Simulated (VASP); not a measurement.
# Ag2PdO2 (P1) in VASP: further runs, part 2 of 2

VASP 6.6.1. Earlier steps stand in the parts before.

## Step 3: Single point, PBE

The input, INCAR:

```
SYSTEM = Ag2PdO2
ALGO = Normal
EDIFF = 1E-6
ENCUT = 520
GGA = PE
ISIF = 2
ISMEAR = -1
LASPH = .TRUE.
LCHARG = .FALSE.
LREAL = .FALSE.
LWAVE = .FALSE.
NBANDS = 55
NELM = 100
PREC = Accurate
SIGMA = 0.05
```

The input, KPOINTS:

```
k-points
0
G
  3 4 3
  0 0 0
```

The input, POSCAR:

```
Ag2PdO2
1.0
    0.0482830000      6.0269110000     -0.0098870000
    4.2860150000      0.0365590000     -0.0048860000
    2.1603860000      1.5331400000     -4.9397460000
Pd O Ag
2 4 4
Direct
   -0.0011532293      0.9965829445      0.9763376695
    0.5182571173      0.0005956967      0.9977873521
    0.1777618989      0.8780020958      0.2699929409
    0.7070494286      0.8786193295      0.2700285537
    0.2967424386      0.1941267662      0.6450921979
    0.8172928739      0.1210946680      0.7350108197
    0.1832093437      0.3594234668      0.2663569070
    0.6659624937      0.3468858920      0.3022636679
    0.3240993666      0.6402090364      0.7205999191
    0.8068946288      0.6352319176      0.7302473629
```

Potentials or basis: VASP PAW PBE potentials, release 64 (Pd, O, Ag).

On the command line:

```console
> cat potpaw_PBE.64/Pd/POTCAR potpaw_PBE.64/O/POTCAR potpaw_PBE.64/Ag/POTCAR > POTCAR
> mpirun -np 1 vasp_std > vasp.out
```

OUTCAR:

```text
SYSTEM = Ag2PdO2
   EDIFF = 1E-6
   ENCUT = 520
   GGA = PE
   ISIF = 2
   ISMEAR = -1
   LASPH = .TRUE.
   LREAL = .FALSE.
   NELM = 100
   PREC = Accurate

 ion  position               nearest neighbor table
   1  0.999  0.997  0.976-   6 1.89   4 1.96   5 2.09   3 2.11   2 2.87  10 2.87   9 2.88  10 2.93
                             7 2.96   9 3.01   8 3.05   7 3.05   8 3.10   2 3.17   7 3.50
   2  0.518  0.001  0.998-   6 1.91   4 2.05   3 2.12   5 2.56  10 2.83  10 2.87   1 2.87   8 2.93
                             7 2.95   8 2.96   9 2.98   9 3.02   7 3.03   1 3.17   8 3.44
   3  0.178  0.878  0.270-   7 2.06   1 2.11   2 2.12   7 2.23   9 2.72  10 2.74
   4  0.707  0.879  0.270-   1 1.96   2 2.05   8 2.09   8 2.23  10 2.62   9 2.75
   5  0.297  0.194  0.645-   1 2.09   9 2.13   9 2.26   7 2.26   8 2.40   2 2.56
   6  0.817  0.121  0.735-   1 1.89   2 1.91  10 2.10  10 2.19   8 2.65   7 2.75
   7  0.183  0.359  0.266-   3 2.06   3 2.23   5 2.26   9 2.69   6 2.75   2 2.95   1 2.96   8 2.97
                             2 3.03   1 3.05   8 3.07   9 3.42  10 3.50   9 3.50   1 3.50  10 3.51
   8  0.666  0.347  0.302-   4 2.09   4 2.23   5 2.40   6 2.65  10 2.82   2 2.93   2 2.96   7 2.97
                             1 3.05   7 3.07   1 3.10   9 3.29   9 3.30  10 3.34  10 3.39   2 3.44
   9  0.324  0.640  0.721-   5 2.13   5 2.26   7 2.69   3 2.72   4 2.75   1 2.88  10 2.92   2 2.98
                             1 3.01   2 3.02  10 3.10   8 3.29   8 3.30   7 3.42   7 3.50
  10  0.807  0.635  0.730-   6 2.10   6 2.19   4 2.62   3 2.74   8 2.82   2 2.83   2 2.87   1 2.87
                             9 2.92   1 2.93   9 3.10   8 3.34   8 3.39   7 3.50   7 3.51

  LATTYP: Found a triclinic cell.
 ALAT       =     4.2861737032
 B/A-ratio  =     1.7389223248
 C/A-ratio  =     1.3013271657
 COS(alpha) =     0.0015811613
 COS(beta)  =     0.3777819386
 COS(gamma) =     0.5884452821

  Lattice vectors:

 A1 = (   4.2860150000,   0.0365590000,  -0.0048860000)
 A2 = (   4.3342980000,   6.0634700000,  -0.0147730000)
 A3 = (   2.1256290000,  -1.4965810000,   4.9348600000)

Analysis of symmetry for initial positions (statically):
=====================================================================
 Subroutine PRICEL returns:
 Original cell was already a primitive cell.

 Routine SETGRP: Setting up the symmetry group for a
[... 162 lines left out ...]
  energy-cutoff  :      520.00
  volume of cell :      127.46
 maximum number of plane-waves:      3442
 NGX is ok and might be reduce to    48
   NGX = 23   NGY = 15   NGZ = 21

 number of electron      88.0000003 magnetization

 Free energy of the ion-electron system (eV)
  ---------------------------------------------------
  ext. energy  EPLUGINS =         0.00000000
  ---------------------------------------------------
  free energy    TOTEN  =       -41.40044366 eV

  energy without entropy =      -41.38133918  energy(sigma->0) =      -41.39089142

 E-fermi :   7.7287     XC(G=0): -12.2190

 val. band max:        7.6976794007   @ k =   0.0000   0.0000   0.0000
 cond. band min:       7.7351353077   @ k =   0.3333   0.0000   0.3333
 fundamental gap:      0.0374559070
 Fermi energy:         7.7287410742

 k-point     1 :       0.0000    0.0000    0.0000
  band No.  band energies     occupation
      1     -12.3441      2.00000
      2     -11.5293      2.00000
      3     -10.9389      2.00000
      4     -10.6157      2.00000
      5       0.2616      2.00000
      6       0.4975      2.00000
[... 1091 lines left out ...]
     54      15.8781      0.00000
     55      16.3806      0.00000

------------------------ aborting loop because EDIFF is reached ----------------------------------------

  FORCE on cell =-STRESS in cart. coord.  units (eV):
  Direction    XX          YY          ZZ          XY          YZ          ZX
  --------------------------------------------------------------------------------------
  -------------------------------------------------------------------------------------
  Total       18.0730391     12.9939322     13.1030108     -0.2885468      1.0239190     -0.7763960
  in kB      227.1707283    163.3284273    164.6995008     -3.6269157     12.8702439     -9.7589807
  external PRESSURE =     185.0662188 kB  Pullay stress =       0.0000000 kB

 VOLUME and BASIS-vectors are now :
 -----------------------------------------------------------------------------
  energy-cutoff  :      520.00
  volume of cell :      127.46
      direct lattice vectors                 reciprocal lattice vectors
     0.048283000  6.026911000 -0.009887000    -0.001358035  0.166016910  0.050932434
     4.286015000  0.036559000 -0.004886000     0.233447281 -0.001703580  0.101568868
     2.160386000  1.533140000 -4.939746000    -0.000228189 -0.000330601 -0.202641965

 POSITION                                       TOTAL-FORCE (eV/Angst)
 -----------------------------------------------------------------------------------
      6.42886      7.55326     -4.83760         0.603203      3.706357     -1.085820
      2.18318      4.65326     -4.93394         0.034133     -3.633468     -0.580638
      4.35500      1.51739     -1.33974        -1.228386      0.202642      0.713636
      4.38328      4.70744     -1.34516        -0.943388     -0.457414     -1.405138
      2.24001      2.78455     -3.19047        -0.752081      0.566800     -1.126448
      2.14638      6.05705     -3.63944         0.574743     -0.429896      2.720443
      2.12477      1.52569     -1.31930         1.188059     -0.359718     -0.067304
      2.17192      4.48979     -1.50139         0.838996      0.244829      0.124480
      4.31637      3.08150     -3.56591         0.505677      0.072489      0.186961
      4.33919      6.00588     -3.61832        -0.820957      0.087377      0.519828
 -----------------------------------------------------------------------------------
    total drift:                                0.000967      0.000353      0.001208

  FREE ENERGIE OF THE ION-ELECTRON SYSTEM (eV)
  ---------------------------------------------------
  free  energy   TOTEN  =       -41.4004436604 eV

  energy  without entropy=      -41.3813391809  energy(sigma->0) =      -41.39089142
```

OSZICAR:

```text
N       E                     dE             d eps       ncg     rms          rms(c)
DAV:   1     0.711362745530E+03    0.71136E+03   -0.46304E+04  2090   0.160E+03
DAV:   2    -0.745176470051E+00   -0.71211E+03   -0.67950E+03  2230   0.392E+02
DAV:   3    -0.483940182563E+02   -0.47649E+02   -0.46697E+02  2315   0.104E+02
DAV:   4    -0.490407927557E+02   -0.64677E+00   -0.64566E+00  2244   0.129E+01
DAV:   5    -0.490468140149E+02   -0.60213E-02   -0.60197E-02  2322   0.118E+00    0.336E+01
DAV:   6    -0.431857764820E+02    0.58610E+01   -0.38574E+01  2525   0.440E+01    0.235E+01
DAV:   7    -0.417190746261E+02    0.14667E+01   -0.12653E+01  2302   0.314E+01    0.155E+01
DAV:   8    -0.415508712495E+02    0.16820E+00   -0.33175E+00  2258   0.152E+01    0.805E+00
DAV:   9    -0.414958526290E+02    0.55019E-01   -0.18017E+00  2311   0.108E+01    0.302E+00
DAV:  10    -0.414027953331E+02    0.93057E-01   -0.29606E-01  2295   0.517E+00    0.709E-01
DAV:  11    -0.414009931128E+02    0.18022E-02   -0.39199E-02  2237   0.123E+00    0.399E-01
DAV:  12    -0.414005202532E+02    0.47286E-03   -0.34536E-03  2307   0.467E-01    0.197E-01
DAV:  13    -0.414004513689E+02    0.68884E-04   -0.57009E-04  2258   0.207E-01    0.103E-01
DAV:  14    -0.414004482143E+02    0.31546E-05   -0.16642E-04  2286   0.118E-01    0.308E-02
DAV:  15    -0.414004442004E+02    0.40139E-05   -0.23757E-05  2331   0.398E-02    0.110E-02
DAV:  16    -0.414004436604E+02    0.54002E-06   -0.75612E-06  2242   0.153E-02
   1 F= -.41400444E+02 E0= -.41390891E+02  d E =-.191045E-01
```

Run time: 93 s. Hardware: 1 thread of AMD EPYC 9R45 (Zen 5), shared host; peak memory 0.27 GiB.

What came out:

```yaml
Free_energy: -41.4004 eV
Pressure: 18.5 GPa
Largest_force: 3.909 eV/Å
Band_gap_on_the_k_mesh: zero (bands 44 and 45 overlap by 0.26 eV)
```

Forces on the atoms (eV/Å):
```
Pd   0.603  3.706 -1.086
Pd   0.034 -3.633 -0.581
O   -1.228  0.203  0.714
O   -0.943 -0.457 -1.405
O   -0.752  0.567 -1.126
O    0.575 -0.430  2.720
Ag   1.188 -0.360 -0.067
Ag   0.839  0.245  0.124
Ag   0.506  0.072  0.187
Ag  -0.821  0.087  0.520
```

Levels at points of the mesh, in eV from the Fermi level:
| k point | band 41 | band 42 | band 43 | band 44 | band 45 | band 46 | band 47 | band 48 |
| --- | --- | --- | --- | --- | --- | --- | --- | --- |
| (0.00, 0.00, 0.00) | -1.61 | -1.30 | -0.96 | -0.88 | -0.03 | 0.90 | 1.66 | 2.88 |
| (0.00, 0.50, 0.00) | -0.71 | -0.62 | -0.22 | 0.12 | 0.89 | 1.60 | 1.84 | 2.53 |

Caveat: the k points lie up to 0.42 Å⁻¹ apart; forces of over 1 eV/Å act on the atoms, so gaps and moduli don't describe the material at rest.
